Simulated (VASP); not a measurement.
Method: HSE06 screened hybrid, VASP's PBE PAW potentials (set 64) (plane waves; VASP).

A VASP calculation is set up with these files.

KPOINTS:
```
K-points
0
Gamma
  1 1 1
```

### POSCAR
```
Zn36HO35
1
    9.8517776685     0.0000000000     0.0000000000
   -4.9258888341     8.5318886664     0.0000000000
    0.0000000000     0.0000000000    10.5949139258
Zn O H
36 35 1
Direct
  0.2203187123   0.1103995139   0.2500269531
  0.1106802024   0.2219953042   0.0000380830
  0.2214846120   0.1104772660   0.7505589139
  0.1098345480   0.2211972109   0.5017061682
  0.2196683779   0.4431339108   0.2498761101
  0.1109352168   0.5556060120   0.9994929290
  0.2213330727   0.4442047949   0.7506416602
  0.1109895154   0.5556724818   0.4994172059
  0.2220500778   0.7778681284   0.2493159557
  0.1114014368   0.8886769860   0.9994274456
  0.2219725410   0.7774454763   0.7494691971
  0.1112840480   0.8887480632   0.4994170191
  0.5569530146   0.1103075601   0.2499162881
  0.4430432599   0.2192961485   0.0000072108
  0.5559178290   0.1104982305   0.7505426026
  0.4433274464   0.2194700817   0.5026811460
  0.5556852162   0.4446196607   0.2290801631
  0.4428621248   0.5571327161   0.0001038474
  0.5555238188   0.4444854557   0.7557647466
  0.4421434763   0.5574434616   0.5026778352
  0.5569293211   0.7803449848   0.2499481574
  0.4437764005   0.8887186626   0.0000514556
  0.5556225994   0.7785133281   0.7505750982
  0.4441099683   0.8889655406   0.4995732423
  0.8889020380   0.1111473127   0.2491368897
  0.7778744496   0.2217902399   0.9992846607
  0.8889511554   0.1107593892   0.7509625590
  0.7786518578   0.2210825703   0.5016884119
  0.8898677084   0.4429193829   0.2496583841
  0.7807349220   0.5569983878   0.0000131366
  0.8892245362   0.4440158531   0.7505080288
  0.7810389512   0.5568718796   0.5025284221
  0.8900267563   0.7804574452   0.2496790046
  0.7776674090   0.8891281111   0.9993416070
  0.8892853384   0.7782863263   0.7505078040
  0.7784973109   0.8899603221   0.5015502203
  0.2255678274   0.1139182647   0.4400026372
  0.1114068461   0.2223836811   0.1896263625
  0.2224052905   0.1111991655   0.9396758978
  0.1112528714   0.2222211471   0.6898514188
  0.2247700721   0.4443364034   0.4399235544
  0.1109887359   0.5554759979   0.1894525634
  0.2222197587   0.4444359322   0.9396352730
  0.1107260194   0.5551122239   0.6881533522
  0.2221582881   0.7776185393   0.4386874450
  0.1112242744   0.8893843318   0.1895295383
  0.2221050024   0.7775177599   0.9387359984
  0.1108798720   0.8888044732   0.6882403782
  0.5555841299   0.1138874122   0.4399687466
  0.4444601026   0.2221078213   0.1924145593
  0.5552246353   0.1109262217   0.9395818446
  0.4457338002   0.2245334046   0.6891407204
  0.4442357182   0.5557338089   0.1926385149
  0.5554605562   0.4444715489   0.9447245468
  0.4454065325   0.5543953551   0.6890505795
  0.5553266057   0.7749542112   0.4399865130
  0.4445223608   0.8891852256   0.1898058914
  0.5550468722   0.7776692969   0.9395629063
  0.4444021732   0.8888687761   0.6882524806
  0.8891388486   0.1107197967   0.4386783145
  0.7775968504   0.2221385687   0.1891331370
  0.8890435183   0.1110857345   0.9396610809
  0.7778903207   0.2219910715   0.6898885925
  0.8860609179   0.4441816268   0.4397770815
  0.7782287710   0.5558357130   0.1923725657
  0.8885829856   0.4443293842   0.9394869211
  0.7753281209   0.5541969593   0.6888724761
  0.8860869997   0.7745424610   0.4397859840
  0.7775055535   0.8887707189   0.1891900301
  0.8887848604   0.7775480245   0.9396185959
  0.7775342319   0.8885053108   0.6897841482
  0.5553094066   0.4436154283   0.4540557873
```

INCAR:
```
# general
SYSTEM   = Zn36HO35
PREC     = Normal
ENCUT    = 400
LREAL    = Auto
LASPH    = T
ISYM     = 0
NELECT   = 642.0

# electronic loop
EDIFF    = 1E-5   # SCF stop (eV)
NELM     = 50   # most electronic steps
NELMIN   = 4
ALGO     = Normal   # blocked Davidson
LMAXMIX  = 4   # l cut-off of mixed one-centre charges

# smearing
ISMEAR   = 0   # Gaussian
SIGMA    = 0.05   # width (eV)

# functional
GGA      = PE
LHFCALC  = T
AEXX     = 0.25
HFSCREEN = 0.2   # 1/Angstrom
PRECFOCK = Fast

# ions
ISIF     = 0

# output
LWAVE    = F
LCHARG   = F
```

POTCAR, in this order: Zn O H (PBE.64 set). Program: vasp_gam. Read from the step before: WAVECAR.

Output of the run:

### OSZICAR
```
       N       E                     dE             d eps       ncg     rms          rms(c)
DAV:   1    -0.404864736313E+03   -0.40486E+03   -0.23365E+01   952   0.432E+01    0.104E+01
DAV:   2    -0.404681169653E+03    0.18357E+00   -0.11884E+01   940   0.142E+01    0.349E+00
DAV:   3    -0.404713703520E+03   -0.32534E-01   -0.95792E-01  1004   0.421E+00    0.195E+00
DAV:   4    -0.404717988089E+03   -0.42846E-02   -0.15331E-01   872   0.924E-01    0.111E+00
DAV:   5    -0.404713328927E+03    0.46592E-02   -0.62509E-03   992   0.332E-01    0.654E-01
DAV:   6    -0.404711399630E+03    0.19293E-02   -0.12937E-03  1056   0.161E-01    0.393E-01
DAV:   7    -0.404710890929E+03    0.50870E-03   -0.98504E-04   912   0.790E-02    0.236E-01
DAV:   8    -0.404710730852E+03    0.16008E-03   -0.19327E-04   848   0.379E-02    0.137E-01
DAV:   9    -0.404710668750E+03    0.62103E-04   -0.38157E-05   752   0.372E-02    0.806E-02
DAV:  10    -0.404710648416E+03    0.20334E-04   -0.35287E-05   728   0.192E-02    0.481E-02
DAV:  11    -0.404710640915E+03    0.75007E-05   -0.13064E-05   512   0.128E-02
   1 F= -.40471064E+03 E0= -.40471064E+03  d E =-.127614E-19
```

OUTCAR:
```
------------------------ aborting loop because EDIFF is reached ----------------------------------------
  volume of cell :      890.55
      direct lattice vectors                 reciprocal lattice vectors
     9.851777669  0.000000000  0.000000000     0.101504524  0.058603671  0.000000000
    -4.925888834  8.531888666  0.000000000     0.000000000  0.117207343  0.000000000
     0.000000000  0.000000000 10.594913926     0.000000000  0.000000000  0.094384910
  FREE ENERGIE OF THE ION-ELECTRON SYSTEM (eV)
  ---------------------------------------------------
  free  energy   TOTEN  =      -404.7106409151 eV

  energy  without entropy=     -404.7106409151  energy(sigma->0) =     -404.71064092

  exchange ACFDT corr.  =         0.00000000  see jH, gK, PRB 81, 115126
```
(Selected blocks of OUTCAR.)

The cell is charged, with a uniform compensating background. The supercell is sampled at Γ alone, which is coarse: total energies, pressure and levels can be off, energies of defects by several tenths of an eV.

The cell is a supercell of wurtzite ZnO, the stable phase, with a defect: hydrogen in place of one oxygen (H_O2), charge +1. The cell's shape comes from a PBE relaxation. The run is not spin-polarised, so no state with unpaired spins was tried.
